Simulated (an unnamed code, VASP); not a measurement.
## Two plane-wave programs on TeIrSe

The input INCAR:

```
PREC     = Accurate       # precision mode
ENCUT    = 520            # plane-wave cutoff, eV
EDIFF    = 1E-6           # SCF threshold, eV
ISMEAR   = 0              # smearing method
SIGMA    = 0.1            # smearing width, eV
LREAL    = F              # projectors in reciprocal space
LASPH    = T              # aspherical terms in the spheres
NELM     = 150            # most SCF steps
ALGO     = Fast           # electronic algorithm
ISIF     = 2              # what is computed and relaxed
LWAVE    = F              # write WAVECAR
LCHARG   = F              # write CHGCAR
ISPIN    = 2              # spin polarisation
MAGMOM   = 1 0 0          # initial moments
LORBIT   = 11             # projections on sites
LMAXMIX  = 4              # l up to which the mixer works
LDIPOL   = T            
IDIPOL   = 3            
DIPOL    = 0.5 0.5 0.500
GGA      = PE             # functional
IVDW     = 12             # dispersion correction
NBANDS   = 22             # bands
```

Contents of KPOINTS:

```
regular mesh
0
Gamma
  6 6 1
```

File POSCAR:

```
TeIrSe
1.0
    3.4975949600      0.0000000000      0.0000000000
   -1.7487974800      3.0290060875      0.0000000000
    0.0000000000      0.0000000000     32.0000000000
Ir Se Te
1 1 1
Direct
    0.0000000000      0.0000000000      0.5000000000
    0.3333333333      0.6666666667      0.5513065370
    0.3333333333      0.6666666667      0.4486934630
```

Input for the unnamed code:

```yaml
crystal:
  lattice:
    - [3.49759496, 0.0, 0.0]
    - [-1.74879748, 3.0290060875, 0.0]
    - [0.0, 0.0, 32.0]
  atoms:
    - { symbol: Ir, position: [0.0, 0.0, 0.5], spin: 1.0 }
    - { symbol: Se, position: [0.3333333333, 0.6666666667, 0.551306537] }
    - { symbol: Te, position: [0.3333333333, 0.6666666667, 0.448693463] }
  periodic: [true, true, false]
basis:
  ecutwfc: 420
kpoints:
  mp_grid: { grid: [6, 6, 1] }
hamiltonian:
  xc: pbe
  dispersion: d3bj
scf:
  occupations: { method: gaussian, width: 0.1 }
  lower_state_search: "off"
output:
  forces: true
  stress: true
  eigenvalues: true
  populations: true
magnetization:
  spin_polarized: true
```

The cell was built by a generator and needn't be a form met in nature.

Alike in both runs: task single point; functional PBE; dispersion D3(BJ); k mesh 6 × 6 × 1; occupations gaussian, width 0.1 eV; collinear spin.

|  | VASP | unnamed code |
| --- | --- | --- |
| version | VASP 6.6.1 | unnamed code |
| potentials or method | VASP PAW PBE potentials, release 64 (Ir, Se, Te) | scalar-relativistic, plane waves, PAW |
| plane-wave cutoff (eV) | 520 | 420 |
| valence electrons in the cell | 21 | 49 |

|  | VASP | unnamed code | unnamed code less VASP |
| --- | --- | --- | --- |
| gap on the k mesh at the Fermi level (eV) | none | none | - |
| rms of the force components (eV/Å) | 0.373 | 0.385 | +0.0118 |
| net moment per atom (μB) | 0.00 | 0.00 | 0.000 |

Atom by atom the forces differ by 0.012 eV/Å (rms over components). A gap of «none» marks a metal or a gap that the smearing closes. The two sets of potentials don't hold the same shells in valence. The unnamed code warned: «seeded_moment_not_kept».

The runs have no spin-orbit coupling, so splittings on Ir, Te are missing.
